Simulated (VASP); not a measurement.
Level of theory: vdW-DF-cx, VASP's PBE PAW potentials (set 64) (plane waves; VASP).

VASP ran on this input.

**INCAR**
```
SYSTEM = Sb
PREC = Accurate
ENCUT = 520
EDIFF = 1E-6
NELM = 100
ALGO = Normal
LREAL = .FALSE.
LASPH = .TRUE.
ISMEAR = 0
SIGMA = 0.05
GGA = CX
LUSE_VDW = .TRUE.
AGGAC = 0.0
LMAXMIX = 4
LWAVE = .FALSE.
LCHARG = .FALSE.
IBRION = 2
ISIF = 3
NSW = 60
EDIFFG = -0.01
```

### POSCAR
```
Sb
1
    3.9184830809    -2.1708020018    -0.0224805354
    3.9184830809     2.1708020018    -0.0224805354
    2.7363559800     0.0000000000     3.5467944332
Sb
2
Direct
  0.2356691776   0.2356691776   0.2356691776
  0.7643308224   0.7643308224   0.7643308224
```

KPOINTS:
```
K-points
0
Gamma
 7 7 7
0 0 0
```

POTCAR, in this order: Sb (PBE.64 set). Program: vasp_std.

Output

OSZICAR:
```
       N       E                     dE             d eps       ncg     rms          rms(c)
DAV:   1     0.425500424650E+02    0.42550E+02   -0.36588E+03   792   0.876E+02
DAV:   2    -0.308987935294E+01   -0.45640E+02   -0.44035E+02  1119   0.122E+02
DAV:   3    -0.472345751429E+01   -0.16336E+01   -0.15983E+01   968   0.293E+01
DAV:   4    -0.473677552021E+01   -0.13318E-01   -0.13317E-01   980   0.305E+00
DAV:   5    -0.473689293694E+01   -0.11742E-03   -0.11742E-03   904   0.282E-01    0.269E+00
DAV:   6    -0.473617329618E+01    0.71964E-03   -0.21242E-03   879   0.411E-01    0.163E+00
DAV:   7    -0.473598467111E+01    0.18863E-03   -0.54705E-03   816   0.643E-01    0.768E-02
DAV:   8    -0.473608324603E+01   -0.98575E-04   -0.12670E-04   898   0.915E-02    0.167E-02
DAV:   9    -0.473609931250E+01   -0.16066E-04   -0.19343E-05   840   0.356E-02    0.382E-03
DAV:  10    -0.473610000978E+01   -0.69728E-06   -0.17524E-06   759   0.904E-03
   1 F= -.47361000E+01 E0= -.47361000E+01  d E =-.473610E+01
       N       E                     dE             d eps       ncg     rms          rms(c)
DAV:   1    -0.473615334355E+01   -0.54031E-04   -0.88645E-04   856   0.189E-01    0.125E-02
DAV:   2    -0.473615100231E+01    0.23412E-05   -0.22688E-05   867   0.364E-02    0.721E-03
DAV:   3    -0.473614958681E+01    0.14155E-05   -0.63765E-06   981   0.149E-02    0.145E-03
DAV:   4    -0.473614964982E+01   -0.63013E-07   -0.55813E-07   402   0.574E-03
   2 F= -.47361496E+01 E0= -.47361496E+01  d E =-.496400E-04
```

**OUTCAR**
```
------------------------ aborting loop because EDIFF is reached ----------------------------------------
  FORCE on cell =-STRESS in cart. coord.  units (eV):
  Direction    XX          YY          ZZ          XY          YZ          ZX
  --------------------------------------------------------------------------------------
  Total       -0.0146525      0.0101748      0.0074515      0.0000000     -0.0000000     -0.0082227
  in kB       -0.3872742      0.2689280      0.1969491      0.0000000     -0.0000000     -0.2173311
  external PRESSURE =       0.0262009 kB  Pullay stress =       0.0000000 kB
  volume of cell :       60.62
      direct lattice vectors                 reciprocal lattice vectors
     3.915942457 -2.171843808 -0.023955596     0.127084116 -0.230219134 -0.097927613
     3.915942457  2.171843808 -0.023955596     0.127084116  0.230219134 -0.097927613
     2.733248033  0.000000000  3.547032332     0.001716576  0.000000000  0.280603073
 POSITION                                       TOTAL-FORCE (eV/Angst)
 -----------------------------------------------------------------------------------
      2.48920      0.00000      0.82441        -0.006677      0.000000     -0.002211
      8.07594      0.00000      2.67471         0.006677      0.000000      0.002211
 -----------------------------------------------------------------------------------
    total drift:                                0.000000     -0.000000      0.000000
  FREE ENERGIE OF THE ION-ELECTRON SYSTEM (eV)
  ---------------------------------------------------
  free  energy   TOTEN  =        -4.7361496498 eV

  energy  without entropy=       -4.7361496491  energy(sigma->0) =       -4.73614965

 reached required accuracy - stopping structural energy minimisation
```
(Selected blocks of OUTCAR.)

### CONTCAR
```
Sb
   1.00000000000000
     3.9159424573351957   -2.1718438084165430   -0.0239555959757638
     3.9159424573351957    2.1718438084165430   -0.0239555959757639
     2.7332480326694562    0.0000000000000000    3.5470323319899659
  Sb
     2
Direct
     0.2356047373004591    0.2356047373004591    0.2356047373004591
     0.7643952626995409    0.7643952626995409    0.7643952626995409
```

File OUTCAR:
```
 val. band max:        6.8037563538   @ k =   0.2857   0.1429   0.1429

 cond. band min:       7.1825461552   @ k =   0.4286   0.0000  -0.0000


 Fermi energy:         6.9942974861

 k-point     1 :       0.0000    0.0000    0.0000
  band No.  band energies     occupation
      1      -5.5286      2.00000
      2       2.2718      2.00000
      3       5.1592      2.00000
      4       5.3108      2.00000
      5       5.3108      2.00000
      6       9.3716      0.00000
      7       9.8584      0.00000
      8       9.8584      0.00000
      9      12.0897      0.00000

 k-point     2 :       0.1429   -0.0000   -0.0000
  band No.  band energies     occupation
      1      -5.3065      2.00000
      2       1.3612      2.00000
      3       5.1959      2.00000
      4       5.2881      2.00000
      5       5.7072      2.00000
      6       9.0655      0.00000
      7       9.2810      0.00000
      8       9.2846      0.00000
      9      11.6493      0.00000

 k-point     3 :       0.2857    0.0000   -0.0000
  band No.  band energies     occupation
      1      -4.6485      2.00000
      2      -0.3437      2.00000
      3       5.2810      2.00000
      4       5.2822      2.00000
      5       6.1970      2.00000
      6       8.1018      0.00000
      7       8.2279      0.00000
      8       8.2403      0.00000
      9      12.3588      0.00000

 k-point     4 :       0.4286    0.0000   -0.0000
  band No.  band energies     occupation
      1      -3.6034      2.00000
      2      -2.0202      2.00000
      3       5.3333      2.00000
      4       5.4646      2.00000
      5       6.5940      2.00000
      6       7.1825      0.00000
      7       7.4418      0.00000
      8       7.5324      0.00000
      9      14.0765      0.00000

 k-point     5 :       0.1429    0.1429   -0.0000
  band No.  band energies     occupation
      1      -5.2438      2.00000
      2       1.3008      2.00000
      3       4.6613      2.00000
...
```

Unless said otherwise, spin-orbit coupling is left out, though it shifts the bands of the heavy elements here.

The compound is Sb in the a7 structure. This run relaxes it. Antimony is a semimetal: the gap between the printed band edges is an artefact of the coarse 7×7×7 mesh, which misses the k-points where the bands cross the Fermi level. Symmetry was kept, so distortions that lower it aren't found. The start is the result of an earlier pass.
